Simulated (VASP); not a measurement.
**In2Au: phonons from a supercell**

How does the lattice of In2Au vibrate? The start is a cell from a database of measured crystal structures.

Calculated with VASP 6.6.1; PBEsol; plane waves and PAW (Au, In).

The database entry behind the starting cell differs from later determinations by our own check (0.1 to 0.3 % short, probably kX units), so it need not match the best structure at ambient conditions.

### 1. Set-up

The structure is cubic, space group Fm-3m (No. 225). Conventional cell: a = 6.502 Å, b = 6.502 Å, c = 6.502 Å, α = 90.00°, β = 90.00°, γ = 90.00°. Nearest to Au lie 8 In at 2.82 Å. Nearest to In lie 4 Au at 2.82 Å. Farther neighbours are not listed.

### 2. Relax the host

Cell and atoms are relaxed first, so that later runs start from this functional's own cell.

The input, INCAR:

```
SYSTEM = In2Au
PREC = Accurate
ENCUT = 350
EDIFF = 1E-06
NELM = 120
ISMEAR = 0
SIGMA = 0.05
LREAL = .FALSE.
ALGO = Normal
GGA = PS
NBANDS = 14
LORBIT = 11
LWAVE = .FALSE.
LCHARG = .FALSE.
KPAR = 4
IBRION = 2
NSW = 40
ISIF = 3
EDIFFG = -0.02
POTIM = 0.4
```

The input, POSCAR:

```
In2Au
1.0
    0.0000000000      3.2510000000      3.2510000000
    3.2510000000      0.0000000000      3.2510000000
    3.2510000000      3.2510000000      0.0000000000
Au In
1 2
Direct
    0.0000000000      0.0000000000      0.0000000000
    0.7500000000      0.7500000000      0.7500000000
    0.2500000000      0.2500000000      0.2500000000
```

The input, KPOINTS:

```
Automatic mesh
0
Gamma
5 5 5
0 0 0
```

PAW data sets: Au and In (PBE family, release 64).

Started as:

```console
> mpirun -np 4 vasp_std
```

Log:

```text
[banner, memory and clock lines left out]
running    4 mpi-ranks, on    1 nodes
 distrk:  each k-point on    1 cores,    4 groups
 distr:  one band on    1 cores,    1 groups

 POSCAR found type information on POSCAR AuIn
 POSCAR found :  2 types and       3 ions
|                                                                             |
|               ----> ADVICE to this user running VASP <----                  |
|                                                                             |
|     You enforced a specific xc type in the INCAR file but a different       |
|     [... a line on the potential file left out ...]
|     I HOPE YOU KNOW WHAT YOU ARE DOING!                                     |
|                                                                             |

 LDA part: xc-table for (Slater+PW92), standard interpolation
 POSCAR, INCAR and KPOINTS ok, starting setup
 FFT: planning ... GRIDC
 FFT: planning ... GRID_SOFT
 FFT: planning ... GRID
 WAVECAR not read
 entering main loop
       N       E                     dE             d eps       ncg     rms          rms(c)
DAV:   1     0.575085950682E+02    0.57509E+02   -0.52832E+03   288   0.704E+02
DAV:   2    -0.945297735093E+01   -0.66962E+02   -0.59379E+02   334   0.153E+02
DAV:   3    -0.114560527657E+02   -0.20031E+01   -0.19854E+01   378   0.274E+01
DAV:   4    -0.114683391317E+02   -0.12286E-01   -0.12284E-01   298   0.234E+00
DAV:   5    -0.114684573147E+02   -0.11818E-03   -0.11818E-03   378   0.248E-01    0.829E+00
DAV:   6    -0.107493691905E+02    0.71909E+00   -0.29717E+00   322   0.178E+01    0.475E+00
DAV:   7    -0.106789538517E+02    0.70415E-01   -0.15160E-01   286   0.387E+00    0.268E+00
DAV:   8    -0.106450915446E+02    0.33862E-01   -0.48302E-02   316   0.116E+00    0.366E-01
DAV:   9    -0.106440623591E+02    0.10292E-02   -0.35794E-03   316   0.562E-01    0.306E-01
DAV:  10    -0.106441762625E+02   -0.11390E-03   -0.48396E-04   304   0.152E-01    0.365E-02
DAV:  11    -0.106441769967E+02   -0.73419E-06   -0.52128E-05   352   0.632E-02    0.207E-02
DAV:  12    -0.106441816483E+02   -0.46517E-05   -0.66833E-06   286   0.171E-02    0.440E-03
DAV:  13    -0.106441810798E+02    0.56854E-06   -0.50069E-07   206   0.641E-03
   1 F= -.10644181E+02 E0= -.10641468E+02  d E =-.106442E+02
 curvature:   0.00 expect dE= 0.000E+00 dE for cont linesearch  0.000E+00
 trial: gam= 0.00000 g(F)=  0.131E-46 g(S)=  0.709E-02 ort = 0.000E+00 (trialstep = 0.100E+01)
 search vector abs. value=  0.709E-02
 bond charge predicted
       N       E                     dE             d eps       ncg     rms          rms(c)
DAV:   1    -0.107016333374E+02   -0.57452E-01   -0.65748E-01   298   0.806E+00    0.168E+00
DAV:   2    -0.106509827286E+02    0.50651E-01   -0.16408E-01   292   0.453E+00    0.473E-01
DAV:   3    -0.106499460098E+02    0.10367E-02   -0.51338E-03   280   0.486E-01    0.301E-01
DAV:   4    -0.106492679138E+02    0.67810E-03   -0.24342E-03   298   0.262E-01    0.608E-02
DAV:   5    -0.106491871388E+02    0.80775E-04   -0.23695E-04   304   0.145E-01    0.539E-02
DAV:   6    -0.106491880236E+02   -0.88481E-06   -0.19403E-05   310   0.297E-02    0.172E-02
DAV:   7    -0.106491829747E+02    0.50489E-05   -0.23871E-05   316   0.493E-02    0.597E-03
DAV:   8    -0.106491829137E+02    0.60986E-07   -0.18454E-06   204   0.103E-02
   2 F= -.10649183E+02 E0= -.10646414E+02  d E =-.500183E-02
 trial-energy change:   -0.005002  1 .order   -0.004698   -0.007094   -0.002301
 step:   1.3194(harm=  1.4800)  dis= 0.00000  next Energy=   -10.649560 (dE=-0.538E-02)
 bond charge predicted
       N       E                     dE             d eps       ncg     rms          rms(c)
DAV:   1    -0.106544745934E+02   -0.52916E-02   -0.66559E-02   298   0.257E+00    0.487E-01
DAV:   2    -0.106496173058E+02    0.48573E-02   -0.16401E-02   292   0.143E+00    0.160E-01
DAV:   3    -0.106495432299E+02    0.74076E-04   -0.52965E-04   280   0.161E-01    0.985E-02
DAV:   4    -0.106494911402E+02    0.52090E-04   -0.21361E-04   298   0.824E-02    0.180E-02
DAV:   5    -0.106494832958E+02    0.78444E-05   -0.25960E-05   304   0.499E-02    0.145E-02
DAV:   6    -0.106494835922E+02   -0.29634E-06   -0.17658E-06   206   0.929E-03
   3 F= -.10649484E+02 E0= -.10646826E+02  d E =-.530251E-02
 curvature:  -0.66 expect dE=-0.142E-05 dE for cont linesearch -0.142E-05
 trial: gam= 0.00000 g(F)=  0.858E-46 g(S)=  0.215E-05 ort =-0.124E-03 (trialstep = 0.106E+01)
 search vector abs. value=  0.215E-05
 reached required accuracy - stopping structural energy minimisation
```

Elapsed: 5.4 s, on 4 MPI ranks of AMD EPYC 9R14 (Zen 4), shared host; peak memory 0.54 GiB.

Lines that name or quote the potential files are left out of all logs, and their timing lines are given in words.

Parts of OUTCAR (step 2):

```text
ion  position               nearest neighbor table
   1  0.000  0.000  0.000-   2 2.82   2 2.82   2 2.82   2 2.82   3 2.82   3 2.82   3 2.82   3 2.82

  LATTYP: Found a face centered cubic cell.
 ALAT       =     6.5020000000

 Subroutine GETGRP returns: Found 48 space group operations
 (whereof 48 operations were pure point group operations)

The static configuration has the point symmetry O_h .

 Found     10 irreducible k-points:

   k-points           NKPTS =     10   k-points in BZ     NKDIM =     10   number of bands    NBANDS=     14

   dimension x,y,z NGX =    28 NGY =   28 NGZ =   28
   dimension x,y,z NGXF=    56 NGYF=   56 NGZF=   56

   ENCUT  =  350.0 eV  25.72 Ry    5.07 a.u.   7.01  7.01  7.01*2*pi/ulx,y,z

   NELECT =      17.0000    total number of electrons

 k-points in reciprocal lattice and weights: Automatic mesh
   0.00000000  0.00000000  0.00000000       0.008
   0.20000000  0.00000000  0.00000000       0.064
   0.40000000  0.00000000  0.00000000       0.064
   0.20000000  0.20000000  0.00000000       0.048
   0.40000000  0.20000000  0.00000000       0.192
  -0.40000000  0.20000000  0.00000000       0.192
  -0.20000000  0.20000000  0.00000000       0.096
   0.40000000  0.40000000  0.00000000       0.048
  -0.40000000  0.40000000  0.00000000       0.096
  -0.40000000  0.40000000  0.20000000       0.192

 average (electrostatic) potential at core
       1 -68.4119       2 -36.4495       3 -36.4495

 E-fermi :   5.8587

 k-point     1 :       0.0000    0.0000    0.0000
  band No.  band energies     occupation
    ...
      2       0.2699      2.00000
      3       0.2699      2.00000
      4       0.2699      2.00000
      5       1.0916      2.00000
      6       1.0916      2.00000
      7       6.1219      0.00000
      8       8.8981      0.00000
      9       8.8981      0.00000
     10       8.8981      0.00000
     11       9.5386      0.00000
    ...

 k-point     2 :       0.2000    0.0000    0.0000
  band No.  band energies     occupation
    ...
      3       0.3769      2.00000
      4       0.3769      2.00000
      5       1.0562      2.00000
      6       1.0562      2.00000
      7       4.6420      2.00000
      8       7.1264      0.00000
      9       7.7431      0.00000
     10       7.7431      0.00000
     11       9.6008      0.00000
     12       9.9896      0.00000
    ...

 k-point     3 :       0.4000    0.0000    0.0000
  band No.  band energies     occupation
    ...
      3       0.5043      2.00000
      4       0.5043      2.00000
      5       1.0727      2.00000
      6       1.0727      2.00000
      7       1.7276      2.00000
      8       6.8290      0.00000
      9       6.8290      0.00000
     10       7.4193      0.00000
     11       8.7690      0.00000
     12       9.5162      0.00000
    ...

  Total       -0.0074717     -0.0074717     -0.0074717      0.0000000      0.0000000      0.0000000
  in kB       -0.1704517     -0.1704517     -0.1704517      0.0000000      0.0000000      0.0000000
  external PRESSURE =      -0.1704517 kB  Pullay stress =       0.0000000 kB

  energy-cutoff  :      350.00
  volume of cell :       70.23
      direct lattice vectors                 reciprocal lattice vectors
    -0.000000000  3.274659204  3.274659204    -0.152687644  0.152687644  0.152687644
     3.274659204  0.000000000  3.274659204     0.152687644 -0.152687644  0.152687644
     3.274659204  3.274659204  0.000000000     0.152687644  0.152687644 -0.152687644

 POSITION                                       TOTAL-FORCE (eV/Angst)
 -----------------------------------------------------------------------------------
      0.00000      0.00000      0.00000        -0.000000     -0.000000     -0.000000
      4.91199      4.91199      4.91199         0.000000      0.000000      0.000000
      1.63733      1.63733      1.63733        -0.000000     -0.000000     -0.000000
 -----------------------------------------------------------------------------------
    total drift:                               -0.000000     -0.000000      0.000000

  FREE ENERGIE OF THE ION-ELECTRON SYSTEM (eV)
  ---------------------------------------------------
  free  energy   TOTEN  =       -10.6494835922 eV

  energy  without entropy=      -10.6441686092  energy(sigma->0) =      -10.64682610

 reached required accuracy - stopping structural energy minimisation

 total charge
# of ion       s       p       d       tot
------------------------------------------
    1        0.667   0.437   8.654   9.758
    2        1.260   1.218   0.167   2.645
    3        1.260   1.218   0.167   2.645
--------------------------------------------------
tot          3.188   2.872   8.989  15.048

[... 3 further parts left out ...]
```

CONTCAR:

```
In2Au
   1.00000000000000
    -0.0000000000000000    3.2746592040689504    3.2746592040689504
     3.2746592040689504    0.0000000000000000    3.2746592040689504
     3.2746592040689504    3.2746592040689504    0.0000000000000000
  Au              In
     1     2
Direct
     0.0000000000000000    0.0000000000000000    0.0000000000000000
     0.7500000000000000    0.7500000000000000    0.7500000000000000
     0.2500000000000000    0.2500000000000000    0.2500000000000000
```

This run has no spin polarisation. Its electron count is odd, so without a moment it is a metal by construction. The k-mesh is coarse for a metal. The PAW data sets were made with PBE, which is usual practice but a small mismatch for other functionals. The data set In keeps the semicore shell frozen, which is cheaper and a little less accurate. The run keeps the 48 symmetry operations of its start, so it cannot find a distortion of lower symmetry.

Relaxation path:

```tsv
step	energy less that of the first step (eV)	largest force (eV/Å)	pressure (GPa)	volume (Å³)
1	0.0000	0.0000	1.00	68.72
2	-0.0050	0.0000	0.32	69.86
3	-0.0053	0.0000	-0.02	70.23
```

```tsv
conventional cell, symmetrised	before	after	change
a (Å)	6.502	6.549	+0.7 %
b (Å)	6.502	6.549	+0.7 %
c (Å)	6.502	6.549	+0.7 %
volume (Å³/atom)	22.91	23.41	+2.2 %
```

The relaxed structure:

```
Au In
1.0
     0.00000    3.27466    3.27466
     3.27466    0.00000    3.27466
     3.27466    3.27466    0.00000
Au In
1 2
Direct
  0.00000 0.00000 0.00000
  0.75000 0.75000 0.75000
  0.25000 0.25000 0.25000
```

Numbers from this step:

| Quantity | Value |
| --- | --- |
| electronic cycles | 27 |
| electrons | 17 |
| free energy (TOTEN) | -10.65 eV |
| energy at zero smearing | -10.65 eV |
| Fermi energy | 5.859 eV |
| pressure | -0.01705 GPa |
| labelled metallic, from the levels on this mesh | yes |

The run ended after 3 ionic steps, 0.005 eV below its first step, once forces and stress met EDIFFG = -0.02.

(Continued in part 2 of 3.)

[Lines on the potential files, build, host, timing and source positions are cut from VASP's logs without a mark.]

[Logs are printed without paths, hosts, clocks, repeated set-up lines and the standing remarks that a program may print on its own settings, such as how far it seeks lower states.]

[Hosts, paths, dates, database ids (printed as entryN), source tags and the programs' standing remarks are cut or masked in the printed files.]

[Runs that stopped without an error message from VASP are left out.]
